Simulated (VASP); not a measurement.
# GdIr3 (Pm-3m) in VASP: single point with PBEsol

Aim: the single point of GdIr3 with PBEsol.

All numbers are computed with VASP 6.6.1; they aren't measurements. Logs are shortened: lines on timing, memory, paths and dates and some standing lists are left out, and cuts for length are marked.

## (1) Starting point

The structure is cubic, space group Pm-3m (No. 221). The conventional cell has a = 3.961 Å, b = 3.961 Å, c = 3.961 Å, α = 90.00°, β = 90.00°, γ = 90.00°. Gd (site symmetry m-3m) is surrounded by 12 Ir at 2.80 Å. Around Ir (site symmetry 4/mmm) lie 4 Gd at 2.80 Å and 8 Ir at 2.80 Å.

The cell comes from a database or a generator and needn't be the stable form of this composition.

## (2) Single point, PBEsol, collinear spin, typed start

Contents of INCAR:

```
SYSTEM = GdIr3
ALGO     = Normal         ! electronic algorithm
EDIFF    = 1E-7           ! SCF threshold, eV
ENCUT    = 520            ! plane-wave cutoff, eV
GGA      = PS             ! functional
ISIF     = 2              ! what is computed and relaxed
ISMEAR   = 0              ! smearing method
ISPIN    = 2              ! spin polarisation
LASPH    = .TRUE.         ! aspherical terms in the spheres
LCHARG   = .TRUE.         ! write CHGCAR
LELF     = .TRUE.         ! ELF
LMAXMIX  = 6              ! l up to which the mixer works
LORBIT   = 11             ! projections on sites
LREAL    = .FALSE.        ! projectors in reciprocal space
LVHAR    = .TRUE.       
LWAVE    = .FALSE.        ! write WAVECAR
MAGMOM   = 7.53 0 0 0     ! initial moments
NBANDS   = 34             ! bands
NELM     = 150            ! most SCF steps
PREC     = Accurate       ! precision mode
SIGMA    = 0.05           ! smearing width, eV
```

Contents of KPOINTS:

```
k-points
0
G
  8 8 8
  0 0 0
```

Contents of POSCAR:

```
GdIr3
1.0
    3.9606190208      0.0000000000      0.0000000000
    0.0000000000      3.9606190208      0.0000000000
    0.0000000000      0.0000000000      3.9606190208
Gd Ir
1 3
Direct
    0.0000000000      0.0000000000      0.0000000000
    0.0000000000      0.5000000000      0.5000000000
    0.5000000000      0.5000000000      0.0000000000
    0.5000000000      0.0000000000      0.5000000000
```

Potentials or basis: VASP PAW PBE potentials, release 64 (Gd, Ir).

Started as:

```sh
$ cat potpaw_PBE.64/Gd/POTCAR potpaw_PBE.64/Ir/POTCAR > POTCAR
$ mpirun -np 1 vasp_std > vasp.out
```

OUTCAR:

```text
SYSTEM = GdIr3
   EDIFF = 1E-7
   ENCUT = 520
   GGA = PS
   ISIF = 2
   ISMEAR = 0
   ISPIN = 2
   LASPH = .TRUE.
   LORBIT = 11
   LREAL = .FALSE.
   NELM = 150
   PREC = Accurate

 ion  position               nearest neighbor table
   1  0.000  0.000  0.000-   2 2.80   3 2.80   4 2.80   2 2.80   4 2.80   2 2.80   3 2.80   2 2.80
                             3 2.80   4 2.80   4 2.80   3 2.80
   2  0.000  0.500  0.500-   1 2.80   3 2.80   4 2.80   1 2.80   3 2.80   1 2.80   4 2.80   1 2.80
                             3 2.80   4 2.80   3 2.80   4 2.80
   3  0.500  0.500  0.000-   1 2.80   2 2.80   4 2.80   2 2.80   4 2.80   1 2.80   4 2.80   4 2.80
                             1 2.80   2 2.80   2 2.80   1 2.80
   4  0.500  0.000  0.500-   1 2.80   2 2.80   3 2.80   1 2.80   3 2.80   2 2.80   3 2.80   3 2.80
                             1 2.80   2 2.80   1 2.80   2 2.80

  LATTYP: Found a simple cubic cell.
 ALAT       =     3.9606190208

  Lattice vectors:

 A1 = (   3.9606190208,   0.0000000000,   0.0000000000)
 A2 = (   0.0000000000,   3.9606190208,   0.0000000000)
 A3 = (   0.0000000000,   0.0000000000,   3.9606190208)

Analysis of symmetry for initial positions (statically):
=====================================================================
 Subroutine PRICEL returns:
 Original cell was already a primitive cell.

 Routine SETGRP: Setting up the symmetry group for a
 simple cubic supercell.

 Subroutine GETGRP returns: Found 48 space group operations
 (whereof 48 operations were pure point group operations)
 out of a pool of 48 trial point group operations.

The static configuration has the point symmetry O_h .

Analysis of symmetry for dynamics (positions and initial velocities):
=====================================================================
 Subroutine PRICEL returns:
 Original cell was already a primitive cell.

 Routine SETGRP: Setting up the symmetry group for a
 simple cubic supercell.

 Subroutine GETGRP returns: Found 48 space group operations
 (whereof 48 operations were pure point group operations)
 out of a pool of 48 trial point group operations.

The dynamic configuration has the point symmetry O_h .

Analysis of structural, dynamic, and magnetic symmetry:
=====================================================================
 Subroutine PRICEL returns:
 Original cell was already a primitive cell.

 Routine SETGRP: Setting up the symmetry group for a
 simple cubic supercell.

 Subroutine GETGRP returns: Found 48 space group operations
 (whereof 48 operations were pure point group operations)
 out of a pool of 48 trial point group operations.

The overall configuration has the point symmetry O_h .

 Subroutine INISYM returns: Found 48 space group operations
 (whereof 48 operations are pure point group operations),
 and found     1 'primitive' translations

----------------------------------------------------------------------------------------

                                     Primitive cell

  volume of cell :      62.1283

  direct lattice vectors                    reciprocal lattice vectors
     3.960619021  0.000000000  0.000000000     0.252485784  0.000000000  0.000000000
     0.000000000  3.960619021  0.000000000     0.000000000  0.252485784  0.000000000
     0.000000000  0.000000000  3.960619021     0.000000000  0.000000000  0.252485784

  length of vectors
     3.960619021  3.960619021  3.960619021     0.252485784  0.252485784  0.252485784

  position of ions in fractional coordinates (direct lattice)
     0.000000000  0.000000000  0.000000000
     0.000000000  0.500000000  0.500000000
     0.500000000  0.500000000  0.000000000
     0.500000000  0.000000000  0.500000000

  ion indices of the primitive-cell ions
   primitive index   ion index
                 1           1
                 2           2
                 3           3
                 4           4

----------------------------------------------------------------------------------------
[... 27 lines left out ...]
  0.000000  0.000000  0.000000      1.000000
  0.125000  0.000000  0.000000      6.000000
  0.250000  0.000000  0.000000      6.000000
  0.375000  0.000000  0.000000      6.000000
  0.500000  0.000000  0.000000      3.000000
  0.125000  0.125000  0.000000     12.000000
[... 16 lines left out ...]
  0.375000  0.375000  0.125000     24.000000
  0.500000  0.375000  0.125000     24.000000
 [... further k-points ...]
   k-points           NKPTS =     35   k-points in BZ     NKDIM =     35   number of bands    NBANDS=     34
   number of dos      NEDOS =    301   number of ions     NIONS =      4
   total plane-waves  NPLWV =  27000
   dimension x,y,z NGX =    30 NGY =   30 NGZ =   30
   dimension x,y,z NGXF=    60 NGYF=   60 NGZF=   60
   ions per type =               1   3
   NGX,Y,Z   is equivalent  to a cutoff of  12.59, 12.59, 12.59 a.u.
   NGXF,Y,Z  is equivalent  to a cutoff of  25.18, 25.18, 25.18 a.u.
 SYSTEM =  GdIr3
   PREC   = accura    normal or accurate (medium, high low for compatibility)
   ISTART =      0    job   : 0-new  1-cont  2-samecut
   ICHARG =      2    charge: 1-file 2-atom 10-const
   ISPIN  =      2    spin polarized calculation?
   LNONCOLLINEAR =      F non collinear calculations
   LSORBIT =      F    spin-orbit coupling
   LASPH  =      T    aspherical Exc in radial PAW
   ENCUT  =  520.0 eV  38.22 Ry    6.18 a.u.   7.36  7.36  7.36*2*pi/ulx,y,z
   NELM   =    150;   NELMIN=  2; NELMDL= -5     # of ELM steps
   EDIFF  = 0.1E-06   stopping-criterion for ELM
   LREAL  =      F    real-space projection
   EDIFFG = 0.1E-05   stopping-criterion for IOM
   NSW    =      0    number of steps for IOM
   IBRION =     -1    ionic relax: 0-MD 1-quasi-New 2-CG
   NFREE  =      0    steps in history (QN), initial steepest desc. (CG)
   ISIF   =      2    stress and relaxation
   ISYM   =      2    0-nonsym 1-usesym 2-fastsym
   POTIM  = 0.5000    time-step for ionic-motion
   TEBEG  =    0.0;   TEEND  =   0.0 temperature during run
   PSTRESS=    0.0 pullay stress
   NELECT =      45.0000    total number of electrons
   NUPDOWN=      -1.0000    fix difference up-down
   EMIN   =  10.00;   EMAX   =-10.00  energy-range for DOS
   EFERMI =   0.00;   METHOD = LEGACY
   ISMEAR =     0;   SIGMA  =   0.05  broadening in eV -4-tet -1-fermi 0-gaus
   EFERMI_NEDOS =   21; number of points for ismear=-14 and -15
   IALGO  =     38    algorithm
   IMIX   =      4    mixing-type and parameters
     AMIX     =   0.40;   BMIX     =  1.00
     AMIX_MAG =   1.60;   BMIX_MAG =  1.00
  volume/ion in A,a.u.               =      15.53       104.82
  Fermi-wavevector in a.u.,A,eV,Ry     =   1.470221  2.778315 29.409667  2.161550
  Thomas-Fermi vector in A             =   2.585504
   LORBIT       =     11    0 simple, 1 ext, 2 COOP (PROOUT), +10 PAW based schemes
   GGA     = PS    functional components
   LHFCALC =     F    Hartree Fock is set to
   AEXX    =    0.0000 exact exchange contribution
   IVDW    =     0    specifies the selected vdW correction
   LEPSILON=     F    determine dielectric tensor
   LRPA    =     F    only Hartree local field effects (RPA)
 spin polarized calculation
 Gauss-broadening in eV      SIGMA  =   0.05
  energy-cutoff  :      520.00
  volume of cell :       62.13
 maximum number of plane-waves:      1743
 NGX is ok and might be reduce to    30
   NGX = 15   NGY = 15   NGZ = 15

 number of electron      45.0000007 magnetization       6.6629769

 Free energy of the ion-electron system (eV)
  ---------------------------------------------------
  ext. energy  EPLUGINS =         0.00000000
  ---------------------------------------------------
  free energy    TOTEN  =       -42.75078848 eV

  energy without entropy =      -42.74323451  energy(sigma->0) =      -42.74701150

 E-fermi :   7.8133     XC(G=0): -13.6703

 val. band max:        7.8092096826   @ k =   0.5000   0.3750   0.3750
 cond. band min:       7.8169959717   @ k =   0.1250   0.1250   0.1250
 fundamental gap:      0.0077862891
 Fermi energy:         7.8132757668

 spin component 1

 k-point     1 :       0.0000    0.0000    0.0000
  band No.  band energies     occupation
      1     -35.1698      1.00000
      2     -12.7890      1.00000
      3     -12.7890      1.00000
      4     -12.7890      1.00000
      5      -0.9455      1.00000
      6       1.6790      1.00000
[... 877 lines left out ...]
     33      13.6390      0.00000
     34      16.0277      0.00000

 [... further k-points ...]

 spin component 2

 k-point     1 :       0.0000    0.0000    0.0000
  band No.  band energies     occupation
      1     -32.1436      1.00000
      2     -10.6975      1.00000
      3     -10.6975      1.00000
      4     -10.6975      1.00000
      5      -0.8653      1.00000
      6       1.7429      1.00000
[... 877 lines left out ...]
     33      14.4976      0.00000
     34      16.3175      0.00000

 [... further k-points ...]

------------------------ aborting loop because EDIFF is reached ----------------------------------------

  FORCE on cell =-STRESS in cart. coord.  units (eV):
  Direction    XX          YY          ZZ          XY          YZ          ZX
  --------------------------------------------------------------------------------------
  -------------------------------------------------------------------------------------
  Total        4.3200400      4.3200400      4.3200400      0.0000000      0.0000000      0.0000000
  in kB      111.4061434    111.4061434    111.4061434      0.0000000      0.0000000      0.0000000
  external PRESSURE =     111.4061434 kB  Pullay stress =       0.0000000 kB

 VOLUME and BASIS-vectors are now :
 -----------------------------------------------------------------------------
  energy-cutoff  :      520.00
  volume of cell :       62.13
      direct lattice vectors                 reciprocal lattice vectors
     3.960619021  0.000000000  0.000000000     0.252485784  0.000000000  0.000000000
     0.000000000  3.960619021  0.000000000     0.000000000  0.252485784  0.000000000
     0.000000000  0.000000000  3.960619021     0.000000000  0.000000000  0.252485784

 POSITION                                       TOTAL-FORCE (eV/Angst)
 -----------------------------------------------------------------------------------
      0.00000      0.00000      0.00000         0.000000      0.000000      0.000000
      0.00000      1.98031      1.98031         0.000000      0.000000      0.000000
      1.98031      1.98031      0.00000         0.000000      0.000000      0.000000
      1.98031      0.00000      1.98031         0.000000      0.000000      0.000000
 -----------------------------------------------------------------------------------
    total drift:                                0.000000      0.000000     -0.000000

  FREE ENERGIE OF THE ION-ELECTRON SYSTEM (eV)
  ---------------------------------------------------
  free  energy   TOTEN  =       -42.7507884837 eV

  energy  without entropy=      -42.7432345147  energy(sigma->0) =      -42.74701150

 total charge

# of ion       s       p       d       f       tot
--------------------------------------------------
    1        2.070   5.630   0.793   7.050  15.543
    2        0.709   0.563   7.085   0.000   8.357
    3        0.709   0.563   7.085   0.000   8.357
    4        0.709   0.563   7.085   0.000   8.357
--------------------------------------------------
tot          4.195   7.320  22.048   7.050  40.614

 magnetization (x)

# of ion       s       p       d       f       tot
--------------------------------------------------
    1        0.002  -0.059   0.063   6.713   6.720
    2       -0.004   0.002  -0.081   0.000  -0.084
    3       -0.004   0.002  -0.081   0.000  -0.084
    4       -0.004   0.002  -0.081   0.000  -0.084
--------------------------------------------------
tot         -0.010  -0.054  -0.180   6.713   6.469
```

It took 3.1 min on 1 thread of Intel Xeon Platinum 8375C at 2.90GHz (Ice Lake), shared host; peak memory 0.29 GiB.

Results:

| Property | Result |
| --- | --- |
| Free energy | -42.7508 eV |
| Pressure | 11.1 GPa |
| Band gap on the k mesh | none (metal or under the smearing width) |
| Net moment | 6.66 μB per cell |
| Site moments | Gd +6.72; Ir -0.08 μB |
| Valence electrons inside the program's atomic spheres | Gd 15.54; Ir 8.36 |

Levels at points of the mesh, in eV from the Fermi level:
Spin up:
```csv
k point,band 22,band 23,band 24,band 25,band 26,band 27,band 28,band 29,band 30,band 31
"(0.00, 0.00, 0.00)",0.10,0.10,1.34,1.88,1.88,1.88,3.79,3.79,3.79,5.56
"(0.50, 0.00, 0.00)",-1.59,-1.31,-0.72,-0.59,-0.59,0.47,1.89,2.80,2.80,4.55
"(0.50, 0.50, 0.00)",-2.07,-1.63,-1.13,-1.13,-1.03,-0.61,-0.16,3.48,3.48,3.97
"(0.50, 0.50, 0.50)",-1.40,-1.40,-0.05,1.37,1.37,1.37,2.44,2.44,2.44,4.24
```
Spin down:
| k point | band 16 | band 17 | band 18 | band 19 | band 20 | band 21 | band 22 | band 23 |
| --- | --- | --- | --- | --- | --- | --- | --- | --- |
| (0.00, 0.00, 0.00) | 0.03 | 1.29 | 1.84 | 1.84 | 1.84 | 2.31 | 2.31 | 2.31 |
| (0.50, 0.00, 0.00) | -1.65 | -1.40 | -1.00 | -1.00 | 0.26 | 1.84 | 2.77 | 2.77 |
| (0.50, 0.50, 0.00) | -1.67 | -1.51 | -1.51 | -0.98 | -0.72 | -0.65 | 2.60 | 2.60 |
| (0.50, 0.50, 0.50) | -1.34 | -0.44 | 1.33 | 1.33 | 1.33 | 2.19 | 2.19 | 2.19 |

Caveat: the PAW data sets were made with another functional, which shifts forces and pressure a little; without U or exact exchange the f levels are misplaced, which can shift volumes. The run has no spin-orbit coupling, so splittings on Gd, Ir are missing.
